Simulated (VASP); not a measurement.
Computed with PBEsol GGA, VASP's PBE PAW potentials (set 64) (plane waves; VASP).

VASP ran on this input.

### POSCAR
```
SrTe
6.6145760
  0.0000000000   0.4999999914   0.4999999914
  0.4999999914   0.0000000000   0.4999999914
  0.4999999914   0.4999999914   0.0000000000
Sr Te
1 1
Cart
  0.0000000000   0.0000000000   0.0000000000
  0.4999999914   0.4999999914   0.4999999914
```

INCAR:
```
LEPSILON = .TRUE.
LREAL = .FALSE.   # projection in real space or not
LASPH = .TRUE.   # aspherical one-centre terms
GGA = PS   # PBEsol
PREC = Accurate
SIGMA = 0.01   # width (eV)
IBRION = 8
LWAVE = .FALSE.
EDIFF = 1E-8   # SCF stop (eV)
ALGO = Normal   # blocked Davidson
LCHARG = .FALSE.
ISMEAR = 0   # Gaussian
ENCUT = 400
LMAXMIX = 4   # l cut-off of mixed one-centre charges
NSW = 1
NELM = 100
SYSTEM = SrTe
```

KPOINTS:
```
kpoints
0
Gamma
10 10 10
0 0 0
```

POTCAR, in this order: Sr_sv Te (PBE.64 set). Program: vasp_std.

The resulting files:

File OUTCAR:
```


 HEAD OF MICROSCOPIC STATIC DIELECTRIC TENSOR (INDEPENDENT PARTICLE, excluding Hartree and local field effects)
 ------------------------------------------------------
           6.833383     0.000000    -0.000000
           0.000000     6.833383     0.000000
          -0.000000     0.000000     6.833383
 ------------------------------------------------------

 MACROSCOPIC STATIC DIELECTRIC TENSOR (including local field effects in DFT)
 ------------------------------------------------------
           6.241163    -0.000000     0.000000
          -0.000000     6.241163    -0.000000
           0.000000     0.000000     6.241163
 ------------------------------------------------------

 PIEZOELECTRIC TENSOR (including local field effects)  for field in x, y, z        (e  Angst)
          XX          YY          ZZ          XY          YZ          ZX
  --------------------------------------------------------------------------------
  x     0.00000     0.00000     0.00000     0.00000     0.00000     0.00000
  y     0.00000     0.00000     0.00000     0.00000     0.00000     0.00000
  z     0.00000     0.00000     0.00000     0.00000     0.00000     0.00000

 PIEZOELECTRIC TENSOR (including local field effects)  for field in x, y, z        (C/m^2)
          XX          YY          ZZ          XY          YZ          ZX
  --------------------------------------------------------------------------------
  x     0.00000     0.00000     0.00000     0.00000     0.00000     0.00000
  y     0.00000     0.00000     0.00000     0.00000     0.00000     0.00000
  z     0.00000     0.00000     0.00000     0.00000     0.00000     0.00000

 BORN EFFECTIVE CHARGES (including local field effects) (in |e|, cummulative output)
 ---------------------------------------------------------------------------------
 ion    1
    1     2.39753     0.00000     0.00000
    2     0.00000     2.39753     0.00000
    3     0.00000     0.00000     2.39753
 ion    2
    1    -2.39753     0.00000     0.00000
    2     0.00000    -2.39753     0.00000
    3     0.00000     0.00000    -2.39753
```
(Selected blocks of OUTCAR.)

The dielectric response may not be converged in the k-mesh; for small gaps it tends to come out too large.

The compound is SrTe in the rock salt structure. It was relaxed first.
